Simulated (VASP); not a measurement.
# BaPb (Fm-3m) in VASP: further runs

BaPb is run at these levels: LDA, PBE; tasks: single point, relaxation of cell and atoms, relaxation of the atoms.

Program: VASP 6.6.1. These are calculated values, not measurements. Logs are shortened: lines on timing, memory, paths and dates and some standing lists are left out, and cuts for length are marked.

**1. The cell of the first run**

It takes space group Fm-3m (No. 225, cubic). The conventional cell has a = 6.983 Å, b = 6.983 Å, c = 6.983 Å, α = 90.00°, β = 90.00°, γ = 90.00°. Ba (site symmetry m-3m) has 6 Pb at 3.49 Å within 4.6 Å. Within 4.6 Å of Pb (site symmetry m-3m) lie 6 Ba at 3.49 Å.

**2. Single point, LDA**

Contents of INCAR:

```
SYSTEM = BaPb
PREC     = Accurate       ! precision mode
ENCUT    = 500            ! plane-wave cutoff, eV
EDIFF    = 1E-6           ! SCF threshold, eV
ISMEAR   = -1             ! smearing method
SIGMA    = 0.05           ! smearing width, eV
LREAL    = .False.        ! projectors in reciprocal space
LASPH    = .True.         ! aspherical terms in the spheres
NELM     = 120            ! most SCF steps
ALGO     = Normal         ! electronic algorithm
ISIF     = 2              ! what is computed and relaxed
LWAVE    = .False.        ! write WAVECAR
LCHARG   = .False.        ! write CHGCAR
NBANDS   = 19             ! bands
GGA_COMPAT= .False.
```

Contents of KPOINTS:

```
regular mesh
0
Gamma
  7 7 7
  0 0 0
```

Contents of POSCAR:

```
BaPb
1.0
    0.0000000000      3.4914749357      3.4914749357
    3.4914749357      0.0000000000      3.4914749357
    3.4914749357      3.4914749357      0.0000000000
Ba Pb
1 1
Direct
    0.0000000000      0.0000000000      0.0000000000
    0.5000000000      0.5000000000      0.5000000000
```

Potentials or basis: VASP PAW LDA potentials, release 64 (Ba_sv, Pb_d).

Started as:

```console
$ cat potpaw_LDA.64/Ba_sv/POTCAR potpaw_LDA.64/Pb_d/POTCAR > POTCAR
$ mpirun -np 1 vasp_std > vasp.out
```

OUTCAR:

```text
SYSTEM = BaPb
   PREC = Accurate
   ENCUT = 500
   EDIFF = 1E-6
   ISMEAR = -1
   LREAL = .False.
   LASPH = .True.
   NELM = 120
   ISIF = 2

 ion  position               nearest neighbor table
   1  0.000  0.000  0.000-   2 3.49   2 3.49   2 3.49   2 3.49   2 3.49   2 3.49
   2  0.500  0.500  0.500-   1 3.49   1 3.49   1 3.49   1 3.49   1 3.49   1 3.49

  LATTYP: Found a face centered cubic cell.
 ALAT       =     6.9829498714

  Lattice vectors:

 A1 = (   0.0000000000,   3.4914749357,   3.4914749357)
 A2 = (   3.4914749357,   0.0000000000,   3.4914749357)
 A3 = (   3.4914749357,   3.4914749357,   0.0000000000)

Analysis of symmetry for initial positions (statically):
=====================================================================
 Subroutine PRICEL returns:
 Original cell was already a primitive cell.

 Routine SETGRP: Setting up the symmetry group for a
 face centered cubic supercell.

 Subroutine GETGRP returns: Found 48 space group operations
 (whereof 48 operations were pure point group operations)
 out of a pool of 48 trial point group operations.

The static configuration has the point symmetry O_h .

Analysis of symmetry for dynamics (positions and initial velocities):
=====================================================================
 Subroutine PRICEL returns:
 Original cell was already a primitive cell.

 Routine SETGRP: Setting up the symmetry group for a
 face centered cubic supercell.

 Subroutine GETGRP returns: Found 48 space group operations
 (whereof 48 operations were pure point group operations)
 out of a pool of 48 trial point group operations.

The dynamic configuration has the point symmetry O_h .

 Subroutine INISYM returns: Found 48 space group operations
 (whereof 48 operations are pure point group operations),
 and found     1 'primitive' translations

----------------------------------------------------------------------------------------

                                     Primitive cell

  volume of cell :      85.1249

  direct lattice vectors                    reciprocal lattice vectors
     0.000000000  3.491474936  3.491474936    -0.143205954  0.143205954  0.143205954
     3.491474936  0.000000000  3.491474936     0.143205954 -0.143205954  0.143205954
     3.491474936  3.491474936  0.000000000     0.143205954  0.143205954 -0.143205954

  length of vectors
     4.937691207  4.937691207  4.937691207     0.248039989  0.248039989  0.248039989

  position of ions in fractional coordinates (direct lattice)
     0.000000000  0.000000000  0.000000000
     0.500000000  0.500000000  0.500000000

  ion indices of the primitive-cell ions
   primitive index   ion index
                 1           1
                 2           2

----------------------------------------------------------------------------------------

 KPOINTS: regular mesh

Automatic generation of k-mesh.
 Grid dimensions read from file:
 generate k-points for:    7    7    7

 Generating k-lattice:

  Cartesian coordinates                     Fractional coordinates (reciprocal lattice)
    -0.020457993  0.020457993  0.020457993     0.142857143  0.000000000  0.000000000
     0.020457993 -0.020457993  0.020457993     0.000000000  0.142857143  0.000000000
     0.020457993  0.020457993 -0.020457993     0.000000000  0.000000000  0.142857143

  Length of vectors
     0.035434284  0.035434284  0.035434284

  Shift w.r.t. Gamma in fractional coordinates (k-lattice)
     0.000000000  0.000000000  0.000000000

 Subroutine IBZKPT returns following result:
 ===========================================

 Found     20 irreducible k-points:

 Following reciprocal coordinates:
            Coordinates               Weight
  0.000000  0.000000  0.000000      1.000000
  0.142857  0.000000  0.000000      8.000000
  0.285714  0.000000  0.000000      8.000000
  0.428571  0.000000  0.000000      8.000000
  0.142857  0.142857  0.000000      6.000000
  0.285714  0.142857  0.000000     24.000000
[... 12 lines left out ...]
 -0.428571  0.428571  0.142857     24.000000
 -0.285714  0.428571  0.142857     24.000000
   k-points           NKPTS =     20   k-points in BZ     NKDIM =     20   number of bands    NBANDS=     19
   number of dos      NEDOS =    301   number of ions     NIONS =      2
   total plane-waves  NPLWV =  46656
   dimension x,y,z NGX =    36 NGY =   36 NGZ =   36
   dimension x,y,z NGXF=    72 NGYF=   72 NGZF=   72
   ions per type =               1   1
   NGX,Y,Z   is equivalent  to a cutoff of  12.12, 12.12, 12.12 a.u.
   NGXF,Y,Z  is equivalent  to a cutoff of  24.24, 24.24, 24.24 a.u.
 SYSTEM =  BaPb
   PREC   = accura    normal or accurate (medium, high low for compatibility)
   ISTART =      0    job   : 0-new  1-cont  2-samecut
   ICHARG =      2    charge: 1-file 2-atom 10-const
   ISPIN  =      1    spin polarized calculation?
   LNONCOLLINEAR =      F non collinear calculations
   LSORBIT =      F    spin-orbit coupling
   LASPH  =      T    aspherical Exc in radial PAW
   ENCUT  =  500.0 eV  36.75 Ry    6.06 a.u.   9.00  9.00  9.00*2*pi/ulx,y,z
   NELM   =    120;   NELMIN=  2; NELMDL= -5     # of ELM steps
   EDIFF  = 0.1E-05   stopping-criterion for ELM
   LREAL  =      F    real-space projection
   EDIFFG = 0.1E-04   stopping-criterion for IOM
   NSW    =      0    number of steps for IOM
   IBRION =     -1    ionic relax: 0-MD 1-quasi-New 2-CG
   NFREE  =      0    steps in history (QN), initial steepest desc. (CG)
   ISIF   =      2    stress and relaxation
   ISYM   =      2    0-nonsym 1-usesym 2-fastsym
   POTIM  = 0.5000    time-step for ionic-motion
   TEBEG  =    0.0;   TEEND  =   0.0 temperature during run
   PSTRESS=    0.0 pullay stress
   NELECT =      24.0000    total number of electrons
   NUPDOWN=      -1.0000    fix difference up-down
   EMIN   =  10.00;   EMAX   =-10.00  energy-range for DOS
   EFERMI =   0.00;   METHOD = LEGACY
   ISMEAR =    -1;   SIGMA  =   0.05  broadening in eV -4-tet -1-fermi 0-gaus
   EFERMI_NEDOS =   21; number of points for ismear=-14 and -15
   IALGO  =     38    algorithm
   IMIX   =      4    mixing-type and parameters
     AMIX     =   0.40;   BMIX     =  1.00
     AMIX_MAG =   1.60;   BMIX_MAG =  1.00
  volume/ion in A,a.u.               =      42.56       287.23
  Fermi-wavevector in a.u.,A,eV,Ry     =   1.073478  2.028579 15.678730  1.152354
  Thomas-Fermi vector in A             =   2.209278
   LORBIT       =      0    0 simple, 1 ext, 2 COOP (PROOUT), +10 PAW based schemes
   GGA     = CA    functional components
   LHFCALC =     F    Hartree Fock is set to
   AEXX    =    0.0000 exact exchange contribution
   IVDW    =     0    specifies the selected vdW correction
   LEPSILON=     F    determine dielectric tensor
   LRPA    =     F    only Hartree local field effects (RPA)
 non-spin polarized calculation
  energy-cutoff  :      500.00
  volume of cell :       85.12
 maximum number of plane-waves:      2180
   NGX = 17   NGY = 17   NGZ = 17

 number of electron      23.9999996 magnetization

 Free energy of the ion-electron system (eV)
  ---------------------------------------------------
  ext. energy  EPLUGINS =         0.00000000
  ---------------------------------------------------
  free energy    TOTEN  =        -6.81562509 eV

  energy without entropy =       -6.77220064  energy(sigma->0) =       -6.79391287

 E-fermi :   2.8236     XC(G=0):  -8.8581

 val. band max:        2.7955473783   @ k =  -0.4286   0.4286   0.0000
 cond. band min:       2.8313660714   @ k =  -0.2857   0.1429   0.0000
 fundamental gap:      0.0358186932
 Fermi energy:         2.8236344469

 k-point     1 :       0.0000    0.0000    0.0000
  band No.  band energies     occupation
      1     -24.6764      2.00000
      2     -13.5302      2.00000
      3     -13.5302      2.00000
      4     -13.4832      2.00000
      5     -13.4832      2.00000
      6     -13.4832      2.00000
[... 11 lines left out ...]
     18       6.0861      0.00000
     19       6.0861      0.00000

 k-point     2 :       0.1429    0.0000    0.0000
  band No.  band energies     occupation
      1     -24.6736      2.00000
      2     -13.5353      2.00000
      3     -13.5353      2.00000
      4     -13.4834      2.00000
      5     -13.4819      2.00000
      6     -13.4819      2.00000
[... 11 lines left out ...]
     18       7.0816      0.00000
     19       7.2686      0.00000

 k-point     3 :       0.2857    0.0000    0.0000
  band No.  band energies     occupation
      1     -24.6673      2.00000
      2     -13.5472      2.00000
      3     -13.5472      2.00000
      4     -13.4839      2.00000
      5     -13.4787      2.00000
      6     -13.4787      2.00000
[... 11 lines left out ...]
     18       8.7833      0.00000
     19       8.7833      0.00000

 k-point     4 :       0.4286    0.0000    0.0000
  band No.  band energies     occupation
      1     -24.6622      2.00000
      2     -13.5569      2.00000
      3     -13.5569      2.00000
      4     -13.4846      2.00000
      5     -13.4758      2.00000
      6     -13.4758      2.00000
[... 11 lines left out ...]
     18       9.8720      0.00000
     19       9.8720      0.00000

 k-point     5 :       0.1429    0.1429    0.0000
  band No.  band energies     occupation
      1     -24.6728      2.00000
      2     -13.5417      2.00000
      3     -13.5291      2.00000
      4     -13.4841      2.00000
      5     -13.4812      2.00000
      6     -13.4812      2.00000
[... 11 lines left out ...]
     18       6.2236      0.00000
     19       8.6784      0.00000
[... 246 lines left out ...]
      2     -13.5503      2.00000
      3     -13.5341      2.00000
      4     -13.4840      2.00000
      5     -13.4766      2.00000
      6     -13.4756      2.00000
[... 11 lines left out ...]
     18       8.2017      0.00000
     19      10.1443      0.00000

 k-point    18 :      -0.4286    0.2857    0.1429
  band No.  band energies     occupation
      1     -24.6600      2.00000
      2     -13.5503      2.00000
      3     -13.5353      2.00000
      4     -13.4819      2.00000
      5     -13.4773      2.00000
      6     -13.4730      2.00000
[... 11 lines left out ...]
     18       8.4750      0.00000
     19       9.9249      0.00000

 k-point    19 :      -0.4286    0.4286    0.1429
  band No.  band energies     occupation
      1     -24.6591      2.00000
      2     -13.5380      2.00000
      3     -13.5238      2.00000
      4     -13.4850      2.00000
      5     -13.4741      2.00000
      6     -13.4705      2.00000
[... 11 lines left out ...]
     18       8.2173      0.00000
     19       9.0443      0.00000

 k-point    20 :      -0.2857    0.4286    0.1429
  band No.  band energies     occupation
      1     -24.6585      2.00000
      2     -13.5457      2.00000
      3     -13.5236      2.00000
      4     -13.4814      2.00000
      5     -13.4778      2.00000
      6     -13.4705      2.00000
[... 11 lines left out ...]
     18       8.0204      0.00000
     19      10.2213      0.00000

------------------------ aborting loop because EDIFF is reached ----------------------------------------

  FORCE on cell =-STRESS in cart. coord.  units (eV):
  Direction    XX          YY          ZZ          XY          YZ          ZX
  --------------------------------------------------------------------------------------
  -------------------------------------------------------------------------------------
  Total        0.0900579      0.0900579      0.0900579     -0.0000000      0.0000000     -0.0000000
  in kB        1.6950237      1.6950237      1.6950237     -0.0000000      0.0000000     -0.0000000
  external PRESSURE =       1.6950237 kB  Pullay stress =       0.0000000 kB

 VOLUME and BASIS-vectors are now :
 -----------------------------------------------------------------------------
  energy-cutoff  :      500.00
  volume of cell :       85.12
      direct lattice vectors                 reciprocal lattice vectors
     0.000000000  3.491474936  3.491474936    -0.143205954  0.143205954  0.143205954
     3.491474936  0.000000000  3.491474936     0.143205954 -0.143205954  0.143205954
     3.491474936  3.491474936  0.000000000     0.143205954  0.143205954 -0.143205954

 POSITION                                       TOTAL-FORCE (eV/Angst)
 -----------------------------------------------------------------------------------
      0.00000      0.00000      0.00000         0.000000      0.000000      0.000000
      3.49147      3.49147      3.49147        -0.000000     -0.000000     -0.000000
 -----------------------------------------------------------------------------------
    total drift:                                0.000000      0.000000      0.000000

  FREE ENERGIE OF THE ION-ELECTRON SYSTEM (eV)
  ---------------------------------------------------
  free  energy   TOTEN  =        -6.8156250899 eV

  energy  without entropy=       -6.7722006410  energy(sigma->0) =       -6.79391287
```

Run time: 33 s. Hardware: 1 thread of Intel Xeon 8481C, shared host; peak memory 0.18 GiB.

What came out:

| Item | Value |
| --- | --- |
| Free energy | -6.8156 eV |
| Pressure | 0.2 GPa |
| Band gap on the k mesh | zero (bands 12 and 13 overlap by 2.02 eV) |

Levels at points of the mesh, in eV from the Fermi level:
| k point | band 9 | band 10 | band 11 | band 12 | band 13 | band 14 |
| --- | --- | --- | --- | --- | --- | --- |
| (0.00, 0.00, 0.00) | -12.71 | -8.37 | 1.72 | 1.72 | 1.72 | 2.33 |

Caveat: spin-orbit coupling is left out, which moves the levels of the heavy elements.

**3. Single point, PBE**

This run uses another cell than the first one, of 47.38 Å³/atom.

Contents of INCAR:

```
SYSTEM = BaPb
PREC = Accurate
ENCUT = 500
EDIFF = 1E-6
ISMEAR = -1
SIGMA = 0.05
LREAL = .FALSE.
LASPH = .TRUE.
NELM = 120
ALGO = Normal
ISIF = 2
LWAVE = .FALSE.
LCHARG = .TRUE.
GGA = PE
LELF = .TRUE.
LVHAR = .TRUE.
NBANDS = 19
GGA_COMPAT = .FALSE.
```

Contents of KPOINTS:

```
regular mesh
0
G
  7 7 7
  0 0 0
```

Contents of POSCAR:

```
BaPb
1.0
    0.0000000000      3.6184900000      3.6184900000
    3.6184900000      0.0000000000      3.6184900000
    3.6184900000      3.6184900000      0.0000000000
Ba Pb
1 1
Direct
    0.0000000000      0.0000000000      0.0000000000
    0.5000000000      0.5000000000      0.5000000000
```

Potentials or basis: VASP PAW PBE potentials, release 64 (Ba_sv, Pb_d).

Started as:

```console
$ cat potpaw_PBE.64/Ba_sv/POTCAR potpaw_PBE.64/Pb_d/POTCAR > POTCAR
$ mpirun -np 1 vasp_std > vasp.out
```

Run time: 68 s. Hardware: 1 thread of Intel Xeon 8481C, shared host; peak memory 0.24 GiB.

It converged, with:

* Free energy: -5.7715 eV
* Pressure: 0.1 GPa
* Band gap on the k mesh: zero (bands 12 and 13 overlap by 1.73 eV)

Levels at points of the mesh, in eV from the Fermi level:
| k point | band 9 | band 10 | band 11 | band 12 | band 13 | band 14 |
| --- | --- | --- | --- | --- | --- | --- |
| (0.00, 0.00, 0.00) | -13.04 | -8.19 | 1.53 | 1.53 | 1.53 | 2.29 |

Caveat: spin-orbit coupling is left out, which moves the levels of the heavy elements.

[end of part 1 of 2]

The gap in the log of VASP goes by the Fermi energy; the results here count the filled bands.